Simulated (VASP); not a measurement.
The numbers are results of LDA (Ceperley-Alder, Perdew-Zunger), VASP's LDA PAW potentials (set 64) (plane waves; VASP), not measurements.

A VASP calculation is set up with these files.

**KPOINTS**
```
Regular mesh
0
gamma
  3 3 3
0.5 0.5 0.5
```

POSCAR:
```
CsSnBr3
5.8816350
  1.0000000000   0.0000000000   0.0000000000
  0.0000000000   1.0000000000   0.0000000000
  0.0000000000   0.0000000000   1.0000000000
Cs Sn Br
1 1 3
Cart
  0.0000000000   0.0000000000   0.0000000000
  0.5000000000   0.5000000000   0.5000000000
  0.5000000000   0.0000000000   0.5000000000
  0.0000000000   0.5000000000   0.5000000000
  0.5000000000   0.5000000000   0.0000000000
```

### INCAR
```
! general
SYSTEM   =  CsSnBr3
PREC     =  Accurate
ENCUT    =  180
LREAL    =  .FALSE.
LASPH    =  .TRUE.

! electronic loop
EDIFF    =  1E-6
NELM     =  100
ALGO     =  Normal
LMAXMIX  =  4

! smearing
ISMEAR   =  -1
SIGMA    =  0.136

! ions
ISIF     =  2

! output
LWAVE    =  .FALSE.
LCHARG   =  .FALSE.
```

POTCAR, in this order: Cs_sv Sn_d Br (LDA.64 set). Program: vasp_std.

Output of the run:

**OUTCAR**
```
 ion  position               nearest neighbor table
   1  0.000  0.000  0.000-
   2  0.500  0.500  0.500-   3 2.94   4 2.94   5 2.94   5 2.94   3 2.94   4 2.94
   3  0.500  0.000  0.500-   2 2.94   2 2.94
   4  0.000  0.500  0.500-   2 2.94   2 2.94
   5  0.500  0.500  0.000-   2 2.94   2 2.94
  LATTYP: Found a simple cubic cell.
 ALAT       =     5.8816350000
 Subroutine PRICEL returns:
 Original cell was already a primitive cell.
 Subroutine GETGRP returns: Found 48 space group operations
The static configuration has the point symmetry O_h .
The dynamic configuration has the point symmetry O_h .
 Subroutine INISYM returns: Found 48 space group operations
 Subroutine IBZKPT returns following result:
 Found      4 irreducible k-points:

 Following reciprocal coordinates:
            Coordinates               Weight
  0.166667  0.166667  0.166667      8.000000
  0.500000  0.166667  0.166667     12.000000
  0.500000  0.500000  0.166667      6.000000
  0.500000  0.500000  0.500000      1.000000
   k-points           NKPTS =      4   k-points in BZ     NKDIM =      4   number of bands    NBANDS=     26
   number of dos      NEDOS =    301   number of ions     NIONS =      5
   total plane-waves  NPLWV =  21952
   dimension x,y,z NGX =    28 NGY =   28 NGZ =   28
   dimension x,y,z NGXF=    56 NGYF=   56 NGZF=   56
   ions per type =               1   1   3
   PREC   = accura    normal or accurate (medium, high low for compatibility)
   ISTART =      0    job   : 0-new  1-cont  2-samecut
   ICHARG =      2    charge: 1-file 2-atom 10-const
   ISPIN  =      1    spin polarized calculation?
   LNONCOLLINEAR =      F non collinear calculations
   LSORBIT =      F    spin-orbit coupling
   INIWAV =      1    electr: 0-lowe 1-rand  2-diag
   ENCUT  =  180.0 eV  13.23 Ry    3.64 a.u.   6.43  6.43  6.43*2*pi/ulx,y,z
   NELM   =    100;   NELMIN=  2; NELMDL= -5     # of ELM steps
   EDIFF  = 0.1E-05   stopping-criterion for ELM
   LREAL  =      F    real-space projection
   NLSPLINE    = F    spline interpolate recip. space projectors
   LMAXMIX     =    4 max onsite mixed and CHGCAR
   VOSKOWN=      0    Vosko Wilk Nusair interpolation
   EDIFFG = 0.1E-04   stopping-criterion for IOM
   NSW    =      0    number of steps for IOM
   NBLOCK =      1;   KBLOCK =      1    inner block; outer block
   IBRION =     -1    ionic relax: 0-MD 1-quasi-New 2-CG
   NFREE  =      0    steps in history (QN), initial steepest desc. (CG)
   ISIF   =      2    stress and relaxation
   ISYM   =      2    0-nonsym 1-usesym 2-fastsym
   TEIN   =    0.0    initial temperature
   TEBEG  =    0.0;   TEEND  =   0.0 temperature during run
   SMASS  =  -3.00    Nose mass-parameter (am)
   PSTRESS=    0.0 pullay stress
   NELECT =      44.0000    total number of electrons
   EFERMI =   0.00;   METHOD = LEGACY
   ISMEAR =    -1;   SIGMA  =   0.14  broadening in eV -4-tet -1-fermi 0-gaus
   IALGO  =     38    algorithm
   LDIAG  =      T    sub-space diagonalisation (order eigenvalues)
   IMIX   =      4    mixing-type and parameters
     AMIX     =   0.40;   BMIX     =  1.00
     AMIX_MAG =   1.60;   BMIX_MAG =  1.00
     AMIN     =   0.10
   GGA     = CA    functional components
   VOSKOWN =     0    Vosko Wilk Nusair interpolation
   LHFCALC =     F    Hartree Fock is set to
   LHFONE  =     F    Hartree Fock one center treatment
   AEXX    =    0.0000 exact exchange contribution
   IVDW    =     0    specifies the selected vdW correction
   LEPSILON=     F    determine dielectric tensor
   LRPA    =     F    only Hartree local field effects (RPA)
  energy-cutoff  :      180.00
  volume of cell :      203.47
      direct lattice vectors                 reciprocal lattice vectors
     5.881635000  0.000000000  0.000000000     0.170020751  0.000000000  0.000000000
...
```

File OSZICAR:
```
       N       E                     dE             d eps       ncg     rms          rms(c)
DAV:   1     0.221406405279E+03    0.22141E+03   -0.11676E+04   232   0.731E+02
DAV:   2     0.897017844017E+00   -0.22051E+03   -0.21712E+03   264   0.213E+02
DAV:   3    -0.172103440374E+02   -0.18107E+02   -0.18034E+02   222   0.703E+01
DAV:   4    -0.175770662291E+02   -0.36672E+00   -0.36541E+00   272   0.104E+01
DAV:   5    -0.175811427922E+02   -0.40766E-02   -0.40752E-02   236   0.105E+00    0.627E+00
DAV:   6    -0.170651530020E+02    0.51599E+00   -0.10293E+00   268   0.583E+00    0.392E+00
DAV:   7    -0.170078930501E+02    0.57260E-01   -0.38693E-01   262   0.334E+00    0.133E+00
DAV:   8    -0.170047944672E+02    0.30986E-02   -0.47242E-02   242   0.123E+00    0.164E-01
DAV:   9    -0.170044910574E+02    0.30341E-03   -0.24680E-03   264   0.281E-01    0.728E-02
DAV:  10    -0.170045451790E+02   -0.54122E-04   -0.27562E-04   240   0.730E-02    0.306E-02
DAV:  11    -0.170045457747E+02   -0.59567E-06   -0.10837E-04   292   0.693E-02    0.112E-02
DAV:  12    -0.170045433239E+02    0.24508E-05   -0.22230E-05   228   0.310E-02    0.455E-03
DAV:  13    -0.170045432021E+02    0.12176E-06   -0.12555E-06   154   0.741E-03
   1 F= -.17004543E+02 E0= -.16996042E+02  d E =-.170018E-01
```

**OUTCAR**
```
------------------------ aborting loop because EDIFF is reached ----------------------------------------
  FORCE on cell =-STRESS in cart. coord.  units (eV):
  Direction    XX          YY          ZZ          XY          YZ          ZX
  --------------------------------------------------------------------------------------
  Total      -15.0277785    -15.0277785    -15.0277785      0.0000000     -0.0000000      0.0000000
  in kB     -118.3344396   -118.3344396   -118.3344396      0.0000000     -0.0000000      0.0000000
  external PRESSURE =    -118.3344396 kB  Pullay stress =       0.0000000 kB
  volume of cell :      203.47
      direct lattice vectors                 reciprocal lattice vectors
     5.881635000  0.000000000  0.000000000     0.170020751  0.000000000  0.000000000
     0.000000000  5.881635000  0.000000000     0.000000000  0.170020751  0.000000000
     0.000000000  0.000000000  5.881635000     0.000000000  0.000000000  0.170020751
  FREE ENERGIE OF THE ION-ELECTRON SYSTEM (eV)
  ---------------------------------------------------
  free  energy   TOTEN  =       -17.0045432021 eV

  energy  without entropy=      -16.9875414333  energy(sigma->0) =      -16.99604232
```
(Selected blocks of OUTCAR.)

At this cut-off the stress carries a Pulay error, which pulls relaxed volumes low.

The structure comes from a computed database's CsSnBr3 entry; how it stands against other phases isn't given here. The cell was not relaxed at this level. The run is one of a series of settings (ENCUT = 180, ISMEAR = -1, SIGMA = 0.136, KPOINTS 3×3×3 Γ-centred mesh shifted by (0.5, 0.5, 0.5) against the base run), some of them coarse on purpose.
